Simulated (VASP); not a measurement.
These are HSE06 screened hybrid, VASP's PBE PAW potentials (set 64) (plane waves; VASP) values and carry that method's errors.

Input for VASP

INCAR:
```
SYSTEM = Ga35MgN35
PREC = Normal; ENCUT = 400; LREAL = Auto
LASPH = .TRUE.; ISYM = 0; NELECT = 283.0
EDIFF = 1E-5; NELM = 50; NELMIN = 4
ALGO = Normal; LMAXMIX = 4
ISMEAR = 0; SIGMA = 0.05
GGA = PE; LHFCALC = .TRUE.; AEXX = 0.25
HFSCREEN = 0.2; PRECFOCK = Fast
ISPIN = 2; MAGMOM = 71*0.0141; NUPDOWN = 1
ISIF = 0
LWAVE = .FALSE.; LCHARG = .FALSE.; LORBIT = 10
```

### POSCAR
```
Ga35MgN35
9.7366360
  0.4999999889  -0.8660253723   0.0000000000
  0.4999999889   0.8660253723   0.0000000000
  0.0000000000   0.0000000000   1.0841818448
Ga N Mg
35 35 1
Cart
  0.1667149578  -0.0971661472   0.2707961221
  0.1663932170   0.0963919914   0.0003923946
  0.1671180235  -0.0962078241   0.8121201371
  0.1680568703   0.0984181975   0.5404489126
  0.3315826571   0.1931706599   0.2700943372
  0.3331012301   0.3849794772   0.0004775591
  0.3347808822   0.1915853624   0.8157178411
  0.3319567997   0.3823250086   0.5404888608
  0.5005818824   0.4812760003   0.2708672760
  0.4996711215   0.6737278210   1.0836104601
  0.5000740190   0.4806416124   0.8120486755
  0.4989373084   0.6740579458   0.5426761651
  0.3324077225  -0.3846481033   0.2707946726
  0.3330762437  -0.1924827744   1.0836828417
  0.3329933123  -0.3847863850   0.8133014178
  0.3351654033  -0.1934362630   0.5425074499
  0.4994625783  -0.0986302271   0.2721892825
  0.4995672069   0.0962497224   0.0014199807
  0.4997376054  -0.0941483005   0.8136544660
  0.6681587684   0.1938819874   0.2722070665
  0.6663946180   0.3849529021   1.0836411968
  0.6646622250   0.1914645077   0.8137696929
  0.6682645129   0.3837219728   0.5426459349
  0.4983339509  -0.6731092381   0.2708175506
  0.4998999281  -0.4811484418   1.0836896826
  0.4997746331  -0.6733435652   0.8122066143
  0.4987181207  -0.4805195468   0.5419358169
  0.6652002099  -0.3841355716   0.2707838174
  0.6666907065  -0.1924774223   1.0835960506
  0.6662413446  -0.3850195425   0.8122789670
  0.6655844984  -0.1926120568   0.5419236948
  0.8329043869  -0.0961766279   0.2709341355
  0.8332968750   0.0960491180   1.0836865702
  0.8329286629  -0.0961065780   0.8126076983
  0.8328111211   0.0970416361   0.5418614237
  0.1677041659  -0.0950009279   0.4753514002
  0.1661879300   0.0965062094   0.2061666765
  0.1662608105  -0.0952396058   1.0168689539
  0.1677998889   0.0970955368   0.7443588122
  0.3326957657   0.3848005022   0.2062185674
  0.3325943147   0.1928171460   1.0202326238
  0.3329942648   0.3834153267   0.7443737740
  0.4992795628   0.4794438612   0.4754299327
  0.4997991007   0.6735043988   0.2040342570
  0.4988816975   0.4809300095   1.0168127439
  0.5000055107   0.6735177451   0.7461528469
  0.3326079494  -0.3846274254   0.4749171942
  0.3323650921  -0.1926564693   0.2030539910
  0.3332385800  -0.3850023000   1.0171621387
  0.3334270534  -0.1924975955   0.7468635713
  0.4991974024  -0.1026836588   0.4730795813
  0.4985642539   0.0967637123   0.2088863779
  0.4999171707  -0.0960042122   1.0189975799
  0.4986138236   0.0969695006   0.7514977476
  0.6716942498   0.1962660705   0.4730878271
  0.6660444607   0.3855320347   0.2030728159
  0.6662490608   0.1921790595   1.0191344006
  0.6666492679   0.3846868569   0.7469550025
  0.5018901824  -0.6731093956   0.4749443076
  0.4993742388  -0.4810231706   0.2038428864
  0.5005731495  -0.6738972765   1.0168519920
  0.4996689261  -0.4810466554   0.7458506324
  0.6670944904  -0.3870225751   0.4749136998
  0.6668751592  -0.1925941108   0.2032493615
  0.6672163774  -0.3853862459   1.0169348928
  0.6663420233  -0.1926431099   0.7463399384
  0.8331277157  -0.0962607853   0.4751523245
  0.8332931393   0.0958235672   0.2032896014
  0.8332451896  -0.0962765261   1.0167395695
  0.8332052743   0.0964404453   0.7463128152
  0.5043838651   0.0935683974   0.5421612904
```

**KPOINTS**
```
Regular mesh
0
Gamma
  1 1 1
```

POTCAR, in this order: Ga N Mg (PBE.64 set). Program: vasp_gam. Read from the step before: WAVECAR.

Output of the run:

OSZICAR:
```
       N       E                     dE             d eps       ncg     rms          rms(c)
DAV:   1    -0.509471840136E+03   -0.50947E+03   -0.22025E+01   712   0.124E+01    0.937E+00
DAV:   2    -0.509631603104E+03   -0.15976E+00   -0.72660E-01   832   0.146E+00    0.640E+00
DAV:   3    -0.509583254313E+03    0.48349E-01   -0.21391E-02   804   0.373E-01    0.372E+00
DAV:   4    -0.509563321692E+03    0.19933E-01   -0.16066E-02   824   0.237E-01    0.210E+00
DAV:   5    -0.509557412589E+03    0.59091E-02   -0.40281E-03   824   0.121E-01    0.117E+00
DAV:   6    -0.509555247378E+03    0.21652E-02   -0.89186E-04   832   0.699E-02    0.649E-01
DAV:   7    -0.509554516754E+03    0.73062E-03   -0.34547E-04   808   0.467E-02    0.359E-01
DAV:   8    -0.509554281401E+03    0.23535E-03   -0.11082E-04   816   0.265E-02    0.199E-01
DAV:   9    -0.509554207840E+03    0.73561E-04   -0.36853E-05   624   0.145E-02    0.110E-01
DAV:  10    -0.509554187397E+03    0.20443E-04   -0.14451E-05   416   0.908E-03    0.601E-02
DAV:  11    -0.509554183295E+03    0.41019E-05   -0.60760E-06   464   0.492E-03
   1 F= -.50955418E+03 E0= -.50955418E+03  d E =-.213032E-11  mag=     1.0000
```

OUTCAR:
```
------------------------ aborting loop because EDIFF is reached ----------------------------------------
  volume of cell :      866.68
      direct lattice vectors                 reciprocal lattice vectors
     4.868317892 -8.432173817  0.000000000     0.102704879 -0.059296690  0.000000000
     4.868317892  8.432173817  0.000000000     0.102704879  0.059296690  0.000000000
     0.000000000  0.000000000 10.556283981     0.000000000  0.000000000  0.094730305
  FREE ENERGIE OF THE ION-ELECTRON SYSTEM (eV)
  ---------------------------------------------------
  free  energy   TOTEN  =      -509.5541832949 eV

  energy  without entropy=     -509.5541832949  energy(sigma->0) =     -509.55418329

  exchange ACFDT corr.  =         0.00000000  see jH, gK, PRB 81, 115126

 total charge

# of ion       s       p       d       tot
------------------------------------------
    1        1.022   1.396   0.384   2.802
    2        1.021   1.399   0.386   2.806
    3        1.020   1.387   0.379   2.787
    4        1.051   1.265   0.289   2.606
    5        1.036   1.277   0.306   2.619
    6        1.021   1.399   0.386   2.806
    7        1.025   1.410   0.393   2.828
    8        1.052   1.265   0.289   2.606
    9        1.022   1.396   0.384   2.802
   10        1.020   1.391   0.381   2.791
   11        1.020   1.388   0.379   2.787
   12        1.025   1.373   0.369   2.767
   13        1.022   1.396   0.383   2.800
   14        1.021   1.399   0.385   2.805
   15        1.021   1.401   0.385   2.807
   16        1.024   1.416   0.394   2.834
   17        1.022   1.404   0.389   2.815
   18        1.017   1.375   0.375   2.767
   19        1.020   1.396   0.384   2.800
   20        1.022   1.404   0.389   2.815
   21        1.021   1.399   0.385   2.805
   22        1.020   1.396   0.384   2.800
   23        1.024   1.416   0.394   2.834
   24        1.022   1.399   0.385   2.806
   25        1.020   1.392   0.381   2.793
   26        1.020   1.388   0.380   2.787
   27        1.021   1.397   0.384   2.801
   28        1.022   1.398   0.385   2.805
   29        1.021   1.400   0.385   2.806
   30        1.020   1.388   0.380   2.788
   31        1.025   1.393   0.380   2.798
   32        1.022   1.395   0.383   2.800
   33        1.021   1.399   0.385   2.805
   34        1.021   1.396   0.383   2.800
   35        1.025   1.393   0.380   2.798
   36        1.244   2.423   0.000   3.667
   37        1.239   2.445   0.000   3.684
   38        1.237   2.448   0.000   3.686
   39        1.237   2.440   0.000   3.677
   40        1.239   2.445   0.000   3.684
   41        1.238   2.456   0.000   3.693
   42        1.237   2.440   0.000   3.678
   43        1.244   2.423   0.000   3.667
   44        1.238   2.450   0.000   3.687
   45        1.237   2.448   0.000   3.686
   46        1.238   2.451   0.000   3.688
   47        1.237   2.456   0.000   3.693
   48        1.237   2.455   0.000   3.692
   49        1.237   2.453   0.000   3.690
   50        1.237   2.452   0.000   3.689
   51        1.239   2.464   0.000   3.703
   52        1.241   2.432   0.000   3.673
   53        1.237   2.451   0.000   3.689
   54        1.234   2.474   0.000   3.707
   55        1.239   2.464   0.000   3.703
   56        1.237   2.455   0.000   3.692
   57        1.237   2.451   0.000   3.688
   58        1.237   2.452   0.000   3.689
   59        1.241   2.438   0.000   3.680
   60        1.237   2.451   0.000   3.689
   61        1.237   2.449   0.000   3.687
   62        1.237   2.453   0.000   3.690
   63        1.241   2.438   0.000   3.679
   64        1.237   2.453   0.000   3.690
   65        1.237   2.449   0.000   3.687
   66        1.237   2.449   0.000   3.686
   67        1.237   2.449   0.000   3.686
   68        1.237   2.453   0.000   3.690
   69        1.237   2.453   0.000   3.690
   70        1.237   2.449   0.000   3.686
   71        0.189   0.188   0.060   0.437
--------------------------------------------------
tot         79.347 134.385  13.223 226.955

 magnetization (x)

# of ion       s       p       d       tot
------------------------------------------
    1        0.011  -0.000  -0.000   0.011
    2        0.007  -0.001  -0.000   0.006
    3        0.008  -0.001  -0.000   0.006
    4        0.000   0.014   0.000   0.014
    5        0.002   0.006   0.000   0.008
    6        0.007  -0.001  -0.000   0.006
    7        0.012  -0.000  -0.001   0.011
    8        0.000   0.014   0.000   0.014
    9        0.011  -0.000  -0.000   0.011
   10        0.009  -0.001  -0.000   0.008
   11        0.008  -0.001  -0.000   0.006
   12        0.003   0.000  -0.000   0.003
   13        0.010  -0.001  -0.000   0.009
   14        0.008  -0.001  -0.000   0.007
...
```
(Selected blocks of OUTCAR.)

### OUTCAR
```
 val. band max:        4.6080976164   @ k =   0.0000   0.0000   0.0000

 cond. band min:       4.9817554631   @ k =   0.0000   0.0000   0.0000


 Fermi energy:         4.8458659043

 spin component 1

 k-point     1 :       0.0000    0.0000    0.0000
  band No.  band energies     occupation
      1     -15.2501      1.00000
      2     -14.3750      1.00000
      3     -14.3223      1.00000
      4     -14.0059      1.00000
      5     -13.9757      1.00000
      6     -13.9248      1.00000
      7     -13.8864      1.00000
      8     -13.8774      1.00000
      9     -13.7414      1.00000
     10     -13.3036      1.00000
     11     -13.2997      1.00000
     12     -13.2981      1.00000
     13     -13.2899      1.00000
     14     -13.2600      1.00000
     15     -13.2190      1.00000
     16     -13.2109      1.00000
     17     -13.1998      1.00000
     18     -13.1692      1.00000
     19     -13.1653      1.00000
     20     -13.0615      1.00000
     21     -13.0216      1.00000
     22     -12.7182      1.00000
     23     -12.5377      1.00000
     24     -12.5144      1.00000
     25     -12.4837      1.00000
     26     -12.4670      1.00000
     27     -12.4501      1.00000
     28     -12.4399      1.00000
     29     -12.4181      1.00000
     30     -12.3849      1.00000
     31     -12.3749      1.00000
     32     -12.3170      1.00000
     33     -12.2569      1.00000
     34     -12.1805      1.00000
     35     -12.1420      1.00000
     36      -5.4233      1.00000
     37      -4.9751      1.00000
     38      -4.6232      1.00000
     39      -4.5965      1.00000
     40      -4.5927      1.00000
     41      -4.5263      1.00000
     42      -4.4176      1.00000
     43      -4.3949      1.00000
     44      -4.3685      1.00000
     45      -4.3666      1.00000
     46      -4.3192      1.00000
     47      -4.1621      1.00000
     48      -4.0942      1.00000
     49      -4.0925      1.00000
...
```

The cell is charged, with a uniform compensating background. The supercell is sampled at Γ alone, which is coarse: total energies, pressure and levels can be off, energies of defects by several tenths of an eV.

The cell is a supercell with a defect, built from GaN (wurtzite): Mg_Ga-vac_N, charge -1. The unpaired electron isn't bound to the defect: its spin is spread thinly over the whole cell, as in a conduction-band state. The "val. band max" in the log is this electron's level, not the valence band edge of GaN, so its distance to the "cond. band min" isn't the band gap. The cell's shape comes from a PBE relaxation.
